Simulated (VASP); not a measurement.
All values below come from PBE GGA, VASP's PBE PAW potentials (set 64) (plane waves; VASP 6.6.1).

Input for VASP

**POSCAR**
```
HgSe(110) slab
1
    6.2704467618     0.0000000000     0.0000000000
    0.0000000000     4.4338751895     0.0000000000
    0.0000000000     0.0000000000    28.7714788083
Hg Se
6 6
Direct
  0.9535456641   0.0000000000   0.6711564201
  0.5037375901   0.5000000000   0.6265621064
  0.0010139488   0.0000000000   0.5293682474
  0.5010139488   0.5000000000   0.4706317526
  0.0037375901   0.0000000000   0.3734378936
  0.4535456641   0.5000000000   0.3288435799
  0.2674776448   0.0000000000   0.6100947138
  0.7617694927   0.5000000000   0.6995976671
  0.2624556594   0.0000000000   0.4566987731
  0.7624556594   0.5000000000   0.5433012269
  0.2617694927   0.0000000000   0.3004023329
  0.7674776448   0.5000000000   0.3899052862
```

INCAR:
```
LCHARG  =  F
SIGMA  =  0.05
LVHAR  =  T
NELMIN  =  4
DIPOL  =  0.5 0.5 0.5
SYSTEM  =  HgSe(110) slab
IDIPOL  =  3
ALGO  =  Normal   # blocked Davidson
LWAVE  =  F
EDIFF  =  1E-6   # SCF stop (eV)
LORBIT  =  11
ISMEAR  =  0   # Gaussian
LMAXMIX  =  6
LASPH  =  T   # aspherical one-centre terms
NELM  =  100   # most electronic steps
LREAL  =  F   # projection in real space or not
PREC  =  Normal
GGA  =  PE   # PBE
LDIPOL  =  T
ENCUT  =  400   # plane-wave cut-off (eV)
```

File KPOINTS:
```
Automatic mesh
0
gamma
 3 5 1
0 0 0
```

POTCAR, in this order: Hg Se (PBE.64 set). Program: vasp_std. Read from the step before: WAVECAR.

The run wrote:

**OSZICAR**
```
       N       E                     dE             d eps       ncg     rms          rms(c)
DAV:   1    -0.240626523782E+02   -0.24063E+02   -0.67961E-06   752   0.128E-02    0.494E-03
DAV:   2    -0.240626520677E+02    0.31055E-06   -0.63216E-07   528   0.646E-03    0.233E-03
DAV:   3    -0.240626520209E+02    0.46797E-07   -0.34499E-07   480   0.209E-03    0.106E-03
DAV:   4    -0.240626520308E+02   -0.98917E-08   -0.60747E-08   448   0.113E-03
   1 F= -.24062652E+02 E0= -.24062647E+02  d E =-.975519E-05
```

### OUTCAR
```
------------------------ aborting loop because EDIFF is reached ----------------------------------------
  FORCE on cell =-STRESS in cart. coord.  units (eV):
  Direction    XX          YY          ZZ          XY          YZ          ZX
  --------------------------------------------------------------------------------------
  Total       -0.4853428     -2.1318008     -0.0219938      0.0000000      0.0000000      0.0000000
  in kB       -0.9721092     -4.2698545     -0.0440520      0.0000000      0.0000000      0.0000000
  external PRESSURE =      -1.7620052 kB  Pullay stress =       0.0000000 kB
  volume of cell :      799.92
      direct lattice vectors                 reciprocal lattice vectors
     6.270446762  0.000000000  0.000000000     0.159478270  0.000000000  0.000000000
     0.000000000  4.433875190  0.000000000     0.000000000  0.225536344  0.000000000
     0.000000000  0.000000000 28.771478808     0.000000000  0.000000000  0.034756642
 POSITION                                       TOTAL-FORCE (eV/Angst)
 -----------------------------------------------------------------------------------
      5.97916      0.00000     19.31016         0.007382      0.000000      0.000949
      3.15866      2.21694     18.02712        -0.002783      0.000000      0.006572
      0.00636      0.00000     15.23071         0.004446      0.000000     -0.003640
      3.14158      2.21694     13.54077         0.004446      0.000000      0.003640
      0.02344      0.00000     10.74436        -0.002783      0.000000     -0.006572
      2.84393      2.21694      9.46132         0.007382      0.000000     -0.000949
      1.67720      0.00000     17.55333         0.003765      0.000000      0.011248
      4.77664      2.21694     20.12846         0.006898      0.000000     -0.004442
      1.64571      0.00000     13.13990        -0.019708      0.000000     -0.018763
      4.78094      2.21694     15.63158        -0.019708      0.000000      0.018763
      1.64141      0.00000      8.64302         0.006898      0.000000      0.004442
      4.81243      2.21694     11.21815         0.003765      0.000000     -0.011248
 -----------------------------------------------------------------------------------
    total drift:                               -0.003063     -0.000000      0.000004
  FREE ENERGIE OF THE ION-ELECTRON SYSTEM (eV)
  ---------------------------------------------------
  free  energy   TOTEN  =       -24.0626520308 eV

  energy  without entropy=      -24.0626422756  energy(sigma->0) =      -24.06264715

 total charge

# of ion       s       p       d       tot
------------------------------------------
    1        0.752   0.321   9.372  10.446
    2        0.707   0.340   9.385  10.432
    3        0.706   0.341   9.387  10.434
    4        0.706   0.341   9.387  10.434
    5        0.707   0.340   9.385  10.432
    6        0.752   0.321   9.372  10.446
    7        1.468   2.270   0.027   3.764
    8        1.475   2.247   0.026   3.748
    9        1.469   2.267   0.026   3.762
   10        1.469   2.267   0.026   3.762
   11        1.475   2.247   0.026   3.748
   12        1.468   2.270   0.027   3.764
--------------------------------------------------
tot         13.154  15.570  56.446  85.171
```
(Selected blocks of OUTCAR.)

The cell is a thin slab with vacuum, built from HgSe (zinc blende): (110) face.
